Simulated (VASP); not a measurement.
Data:

```
CELL_PARAMETERS angstrom
      0.00000     2.18970     2.20065
      2.18970     0.00000     2.20065
      2.18970     2.18970     0.00000
ATOMIC_POSITIONS crystal
  Si 0.00000 0.00000 0.00000
  C  0.25000 0.25000 0.25000
```

These are PBE GGA, VASP's PBE PAW potentials (set 64) (plane waves; VASP 6.6.1) values and carry that method's errors. Settings: 600 eV cut-off, 10×10×10 Γ-centred mesh, Gaussian smearing of 0.050 eV, potentials Si C.

Problem. Give the stress tensor in GPa (positive for a compressed cell).

Solution. 
```
-0.76   0.00   0.00
 0.00  -0.76   0.00
 0.00   0.00  -2.05
```
The pressure is its mean diagonal, -1.19 GPa.

The compound is SiC in the zinc blende structure. This cell was strained or had an atom moved on purpose.
